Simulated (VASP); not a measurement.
Method: PBE GGA, VASP's PBE PAW potentials (set 64) (plane waves; VASP).

The input files of a VASP run:

### KPOINTS
```
Automatic mesh
0
gamma
12 12 6
```

### POSCAR
```
Tl
1
    1.7916703809    -3.1032642442    -0.0358334076
    1.7916703809     3.1032642442    -0.0358334076
   -0.1127794669     0.0000000000     5.6389733428
Tl
2
Direct
  0.3333330000   0.6666670000   0.2500000000
  0.6666670000   0.3333330000   0.7500000000
```

INCAR:
```
# general
SYSTEM  = Tl
PREC    = Accurate
ENCUT   = 480   # plane-wave cut-off (eV)
LREAL   = .FALSE.   # projection in real space or not
LASPH   = .TRUE.   # aspherical one-centre terms

# electronic loop
EDIFF   = 1E-7   # SCF stop (eV)
NELM    = 100   # most electronic steps
ALGO    = Normal   # blocked Davidson
LMAXMIX = 4

# smearing
ISMEAR  = 1   # Methfessel-Paxton
SIGMA   = 0.1   # width (eV)

# functional
GGA     = PE   # PBE

# ions
IBRION  = 2   # conjugate gradients
NSW     = 30   # most ionic steps
ISIF    = 2   # forces and stress, cell fixed
EDIFFG  = -0.01

# output
LWAVE   = .FALSE.
LCHARG  = .FALSE.
```

POTCAR, in this order: Tl_d (PBE.64 set). Program: vasp_std.

What VASP printed:

### OUTCAR
```
 ion  position               nearest neighbor table
   1  0.333  0.667  0.250-   2 3.44   2 3.44   2 3.50   2 3.50   2 3.56   2 3.56
   2  0.667  0.333  0.750-   1 3.44   1 3.44   1 3.50   1 3.50   1 3.56   1 3.56
  LATTYP: Found a base centered monoclinic cell.
 ALAT       =     3.5840573583
 B/A-ratio  =     1.7317045649
 C/A-ratio  =     1.5736637171
 COS(beta)  =    -0.0399840064
 Subroutine PRICEL returns:
 Original cell was already a primitive cell.
 Subroutine GETGRP returns: Found  4 space group operations
The static configuration has the point symmetry S_2 .
 The point group associated with its full space group is C_2h.
The dynamic configuration has the point symmetry S_2 .
 Subroutine INISYM returns: Found  4 space group operations
 Subroutine IBZKPT returns following result:
 Found    242 irreducible k-points:

 Following reciprocal coordinates:
            Coordinates               Weight
  0.000000  0.000000  0.000000      1.000000
  0.083333  0.000000  0.000000      4.000000
  0.166667  0.000000  0.000000      4.000000
  0.250000 -0.000000  0.000000      4.000000
  0.333333  0.000000  0.000000      4.000000
...
```

File OSZICAR:
```
       N       E                     dE             d eps       ncg     rms          rms(c)
DAV:   1     0.120610809980E+03    0.12061E+03   -0.13725E+04  8308   0.134E+03
DAV:   2    -0.243290754469E+01   -0.12304E+03   -0.12168E+03  8871   0.280E+02
DAV:   3    -0.448751931665E+01   -0.20546E+01   -0.20438E+01  9500   0.325E+01
DAV:   4    -0.450086566370E+01   -0.13346E-01   -0.13345E-01  8974   0.261E+00
DAV:   5    -0.450103340051E+01   -0.16774E-03   -0.16773E-03  9423   0.303E-01    0.230E+00
DAV:   6    -0.446535908348E+01    0.35674E-01   -0.71886E-02  8601   0.221E+00    0.166E+00
DAV:   7    -0.445944169900E+01    0.59174E-02   -0.29286E-02  8521   0.140E+00    0.650E-01
DAV:   8    -0.445911790358E+01    0.32380E-03   -0.17778E-03  8507   0.348E-01    0.335E-02
DAV:   9    -0.445912449932E+01   -0.65957E-05   -0.13698E-05  9730   0.341E-02    0.121E-02
DAV:  10    -0.445913056120E+01   -0.60619E-05   -0.59247E-06  8551   0.220E-02    0.997E-04
DAV:  11    -0.445913068551E+01   -0.12431E-06   -0.17297E-07  6801   0.299E-03    0.535E-04
DAV:  12    -0.445913072843E+01   -0.42919E-07   -0.25377E-08  4430   0.137E-03
   1 F= -.44591307E+01 E0= -.44591013E+01  d E =-.445913E+01
```

**OUTCAR**
```
------------------------ aborting loop because EDIFF is reached ----------------------------------------
  FORCE on cell =-STRESS in cart. coord.  units (eV):
  Direction    XX          YY          ZZ          XY          YZ          ZX
  --------------------------------------------------------------------------------------
  Total        0.0454556      0.0990719     -0.0367439      0.0000000      0.0000000      0.1988170
  in kB        1.1618895      2.5323744     -0.9392102      0.0000000      0.0000000      5.0819557
  external PRESSURE =       0.9183512 kB  Pullay stress =       0.0000000 kB
  volume of cell :       62.68
      direct lattice vectors                 reciprocal lattice vectors
     1.791670381 -3.103264244 -0.035833408     0.279180861 -0.161120665  0.005583617
     1.791670381  3.103264244 -0.035833408     0.279180861  0.161120665  0.005583617
    -0.112779467  0.000000000  5.638973343     0.003548164  0.000000000  0.177408209
 POSITION                                       TOTAL-FORCE (eV/Angst)
 -----------------------------------------------------------------------------------
      1.76348      1.03442      1.37391         0.000000     -0.006400      0.000000
      1.70709     -1.03442      4.19340        -0.000000      0.006400     -0.000000
 -----------------------------------------------------------------------------------
    total drift:                                0.000000      0.000000      0.000000
  FREE ENERGIE OF THE ION-ELECTRON SYSTEM (eV)
  ---------------------------------------------------
  free  energy   TOTEN  =        -4.4591307284 eV

  energy  without entropy=       -4.4590424531  energy(sigma->0) =       -4.45910130

 reached required accuracy - stopping structural energy minimisation
```
(Selected blocks of OUTCAR.)

The compound is Tl in the hcp structure. This cell was strained or had an atom moved on purpose.
